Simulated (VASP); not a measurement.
VASP runs on Mg3Cd (space group P6_3/mmc) share one base input (LDA (Ceperley-Alder, Perdew-Zunger), plane waves, VASP's LDA PAW potentials (set 64)) and change the settings named in each case.

**INCAR**
```
! general
SYSTEM   =  Mg3Cd
PREC     =  Accurate
ENCUT    =  300   ! plane-wave cut-off (eV)
LREAL    =  F   ! projection in real space or not
LASPH    =  T

! electronic loop
EDIFF    =  1E-6
NELM     =  100
ALGO     =  Normal
LMAXMIX  =  4

! smearing
ISMEAR   =  -1
SIGMA    =  0.136

! ions
ISIF     =  2   ! forces and stress, cell fixed

! output
LWAVE    =  F
LCHARG   =  F
```

### KPOINTS
```
Automatic mesh
0
gamma
4 4 5
0 0 0
```

### POSCAR
```
Mg3Cd
1.0
  6.3002600000   0.0000000000   0.0000000000
 -3.1501300000   5.4561850000   0.0000000000
  0.0000000000   0.0000000000   4.9469300000
Mg Cd
6 2
Cartesian
 -0.0000000000   1.8281493461   3.7101975000
  3.1501300000   3.6280356539   1.2367325000
  4.7170361633   0.9140746731   1.2367325000
 -1.5669061633   4.5421103269   3.7101975000
  1.5669061633   4.5421103269   3.7101975000
  1.5832238367   0.9140746731   1.2367325000
  3.1501331501   1.8187265146   3.7101975000
 -0.0000031501   3.6374584854   1.2367325000
```

POTCAR, in this order: Mg Cd (LDA.64 set). Program: vasp_std.

| change | E(σ→0) (eV/atom) | pressure (GPa) | −TS (eV) |
|---|---|---|---|
| base run | -1.8758 | -2.41 | -0.1377 |
| GGA = PS, POTCAR Mg Cd (PBE.64 set) | -1.6903 | (withheld) | (withheld) |
| GGA_COMPAT = .FALSE., LNONCOLLINEAR = .TRUE., LSORBIT = .TRUE., MAGMOM = 0.0 0.0 0.0 0.0 0.0 0.0 0.0 0.0 0.0 0.0 0.0 0.0 0.0 0.0 0.0 0.0 0.0 0.0 0.0 0.0 0.0 0.0 0.0 0.0, program vasp_ncl | -1.8843 | (withheld) | -0.1377 |
| KPOINTS 3×3×3 Γ-centred mesh | -1.8163 | -2.21 | -0.2552 |

Q: Fill in the missing entries.

A: 
- GGA = PS, POTCAR Mg Cd (PBE.64 set), pressure (GPa): -0.15
- GGA = PS, POTCAR Mg Cd (PBE.64 set), −TS (eV): -0.1375
- GGA_COMPAT = .FALSE., LNONCOLLINEAR = .TRUE., LSORBIT = .TRUE., MAGMOM = 0.0 0.0 0.0 0.0 0.0 0.0 0.0 0.0 0.0 0.0 0.0 0.0 0.0 0.0 0.0 0.0 0.0 0.0 0.0 0.0 0.0 0.0 0.0 0.0, program vasp_ncl, pressure (GPa): -2.45

Energies of different potentials or functionals have different zeros.  At 300 eV the pressure can carry a Pulay error.

Left out are runs that ran out of time, are held back, or changed the cell or the kind of run, fixed moments of cells without a moment, rows past the twelfth, gaps on odd meshes, pressures of charged cells and columns that move by less than the noise.

The structure comes from a computed database's Mg3Cd entry (P6_3/mmc); how it stands against other phases isn't given here. The cell was not relaxed at this level. VASP warned that the highest band is occupied, so more bands are needed.
